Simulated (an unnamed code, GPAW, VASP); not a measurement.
## One structure in several programs: NiSi2 (P1, 3 atoms in the cell)

Self-consistent single point, at a second geometry (atoms moved at random). First geometry:

```yaml
crystal:
  lattice:
    - [0.00000, 2.70500, 2.70500]
    - [2.70500, 0.00000, 2.70500]
    - [2.70500, 2.70500, 0.00000]
  atoms:
    - { symbol: Si, position: [0.25000, 0.25000, 0.25000] }
    - { symbol: Si, position: [0.75000, 0.75000, 0.75000] }
    - { symbol: Ni, position: [0.00000, 0.00000, 0.00000] }
```

Second geometry:
```xyz
3
Lattice="0.0000 2.7050 2.7050 2.7050 0.0000 2.7050 2.7050 2.7050 0.0000" Properties=species:S:1:pos:R:3 pbc="T T T"
Si     1.2677     1.3286     1.3414
Si     4.0976     4.0211     4.1012
Ni     0.0447     0.0602    -0.0327
```

Shared settings, as the unnamed code writes them: kpoints.mp_grid.grid = 11 11 11; scf.occupations.method = fermi_dirac; scf.occupations.width = 0.136 eV. Potentials and cutoffs stand in the table.

```
code                                           model  ΔF from the first geometry (meV/atom)  pressure (GPa)  largest force (eV/Å)   cutoff
------  --------------------------------------------  -------------------------------------  --------------  --------------------  -------
VASP         PBE, VASP's PBE PAW potentials (set 64)                                   41.4            4.30                 1.226   300 eV
GPAW    PBE, GPAW PAW datasets PBE (gpaw-data 1.0.1)                                   43.5            5.99                 1.284   800 eV
unnamed                       PBE, default PAW files                                   41.7            4.66                 1.228  default
```

Size of the force on each atom (eV/Å): Sizes of forces hide their directions.

```tsv
code	Si1	Si2	Ni3
VASP	1.088	0.813	1.226
GPAW	1.142	0.852	1.284
unnamed code	1.097	0.819	1.228
```

On the unnamed code's run: spin polarisation is off.

The spread over the programs that give each value: ΔF from the first geometry within 2.1 meV/atom; pressure within 1.69 GPa; largest force within 0.058 eV/Å.

The unnamed code's pressure is given at a fixed set of plane waves, as the other plane-wave codes print theirs; with its correction for the finite basis it is 4.71 GPa. In the pressure, GPAW (by 1.33) lies more than 1 GPa from the median of the plane-wave programs.

VASP's run is marked for a possible Pulay error in its stress at this cutoff; no cutoff test was made.

The starting cell has typed, rounded lattice constants, without a prior relaxation at this level. For this run, on top of that: atoms moved at random.

Left out of this page: CP2K, FLEUR and SIESTA (not drawn, or without a comparable value).

Keys are those of the unnamed code.
